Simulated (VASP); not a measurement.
Method: PBE GGA with D3 dispersion (Becke-Johnson damping), VASP's PBE PAW potentials (set 64) (plane waves; VASP).

VASP ran on this input.

**KPOINTS**
```
k-points along high-symmetry lines
15
Line-mode
Reciprocal
  0.000000   0.000000   0.000000 ! GAMMA
  0.000000   0.500000   0.000000 ! X

  0.000000   0.500000   0.000000 ! X
  0.500000   0.500000   0.000000 ! M

  0.500000   0.500000   0.000000 ! M
  0.000000   0.000000   0.000000 ! GAMMA

  0.000000   0.000000   0.000000 ! GAMMA
  0.500000   0.500000   0.500000 ! R

  0.500000   0.500000   0.500000 ! R
  0.000000   0.500000   0.000000 ! X

  0.500000   0.500000   0.500000 ! R
  0.500000   0.500000   0.000000 ! M
```

### INCAR
```
# general
SYSTEM =ScPd
PREC   =Accurate
ENCUT  =400
LREAL  =.FALSE.
LASPH  =.TRUE.
ICHARG =11

# electronic loop
EDIFF  =1E-7
NELM   =100
ALGO   =Normal
LMAXMIX=4

# smearing
ISMEAR =0
SIGMA  =0.05

# functional
GGA    =PE
IVDW   =12

# output
LWAVE  =.FALSE.
LCHARG =.FALSE.
LORBIT =11
```

### POSCAR
```
ScPd
1
    3.2686733772     0.0000000000     0.0000000000
    0.0000000000     3.2686733772     0.0000000000
   -0.0000000000     0.0000000000     3.2686733772
Pd Sc
1 1
Direct
  0.0000000000   0.0000000000   0.0000000000
  0.5000000000   0.5000000000   0.5000000000
```

POTCAR, in this order: Pd Sc_sv (PBE.64 set). Program: vasp_std. Read from the step before: CHGCAR.

The resulting files:

File OUTCAR:
```
 ion  position               nearest neighbor table
   1  0.000  0.000  0.000-   2 2.83   2 2.83   2 2.83   2 2.83   2 2.83   2 2.83   2 2.83   2 2.83
  LATTYP: Found a simple cubic cell.
 ALAT       =     3.2686733772
 Subroutine PRICEL returns:
 Original cell was already a primitive cell.
 Subroutine GETGRP returns: Found 48 space group operations
The static configuration has the point symmetry O_h .
The dynamic configuration has the point symmetry O_h .
 Subroutine INISYM returns: Found 48 space group operations
   k-points           NKPTS =     90   k-points in BZ     NKDIM =     90   number of bands    NBANDS=     14
   number of dos      NEDOS =    301   number of ions     NIONS =      2
   total plane-waves  NPLWV =  13824
   dimension x,y,z NGX =    24 NGY =   24 NGZ =   24
   dimension x,y,z NGXF=    48 NGYF=   48 NGZF=   48
   ions per type =               1   1
   PREC   = accura    normal or accurate (medium, high low for compatibility)
   ISTART =      0    job   : 0-new  1-cont  2-samecut
   ICHARG =     11    charge: 1-file 2-atom 10-const
   ISPIN  =      1    spin polarized calculation?
   LNONCOLLINEAR =      F non collinear calculations
   LSORBIT =      F    spin-orbit coupling
   INIWAV =      1    electr: 0-lowe 1-rand  2-diag
   ENCUT  =  400.0 eV  29.40 Ry    5.42 a.u.   5.33  5.33  5.33*2*pi/ulx,y,z
   NELM   =    100;   NELMIN=  2; NELMDL= -5     # of ELM steps
...
```

File OSZICAR:
```
       N       E                     dE             d eps       ncg     rms          rms(c)
DAV:   1     0.189646566655E+03    0.18965E+03   -0.93042E+03  2608   0.127E+03
DAV:   2     0.168196632728E+01   -0.18796E+03   -0.18545E+03  2622   0.424E+02
DAV:   3    -0.129491919881E+02   -0.14631E+02   -0.13752E+02  4034   0.990E+01
DAV:   4    -0.132153414832E+02   -0.26615E+00   -0.26460E+00  3034   0.155E+01
DAV:   5    -0.132227180807E+02   -0.73766E-02   -0.73750E-02  3596   0.230E+00
DAV:   6    -0.132228554286E+02   -0.13735E-03   -0.13735E-03  3306   0.318E-01
DAV:   7    -0.132228576336E+02   -0.22049E-05   -0.22051E-05  3702   0.450E-02
DAV:   8    -0.132228576627E+02   -0.29171E-07   -0.30018E-07  2536   0.497E-03
   1 F= -.14332082E+02 E0= -.14330274E+02  d E =-.361686E-02
```

**OUTCAR**
```
 val. band max:        7.0425984392   @ k =   0.5000   0.5000   0.0000

 cond. band min:       7.0429815435   @ k =   0.5000   0.5000   0.0357



 k-point     1 :       0.0000    0.0000    0.0000
  band No.  band energies     occupation
      1     -42.2431      2.00000
      2     -20.7713      2.00000
      3     -20.7713      2.00000
      4     -20.7713      2.00000
      5       0.7770      2.00000
      6       2.8217      2.00000
      7       2.8217      2.00000
      8       4.6926      2.00000
      9       4.6926      2.00000
     10       4.6926      2.00000
     11       8.7712      0.00000
     12       8.7712      0.00000
     13      10.8851      0.00000
     14      10.8851      0.00000

 k-point     2 :       0.0000    0.0357    0.0000
  band No.  band energies     occupation
      1     -42.2428      2.00000
      2     -20.7742      2.00000
      3     -20.7711      2.00000
      4     -20.7711      2.00000
      5       0.7994      2.00000
      6       2.8292      2.00000
      7       2.8343      2.00000
      8       4.6887      2.00000
      9       4.6887      2.00000
     10       4.6959      2.00000
     11       8.7582      0.00000
     12       8.7751      0.00000
     13      10.8442      0.00000
     14      10.8608      0.00000

 k-point     3 :       0.0000    0.0714    0.0000
  band No.  band energies     occupation
      1     -42.2421      2.00000
      2     -20.7829      2.00000
      3     -20.7706      2.00000
      4     -20.7706      2.00000
      5       0.8665      2.00000
      6       2.8516      2.00000
      7       2.8716      2.00000
      8       4.6772      2.00000
      9       4.6772      2.00000
     10       4.7057      2.00000
     11       8.7198      0.00000
     12       8.7855      0.00000
     13      10.7291      0.00000
     14      10.7293      0.00000

 k-point     4 :       0.0000    0.1071    0.0000
  band No.  band energies     occupation
      1     -42.2410      2.00000
...
```

The density is held fixed in this step, so its total energy and stress have no physical meaning.

The structure comes from a measured ScPd entry (Pm-3m) of the Crystallography Open Database, whose conditions weren't checked. It was relaxed first. The electron count is odd and the run is not spin-polarised, which forces a metal.
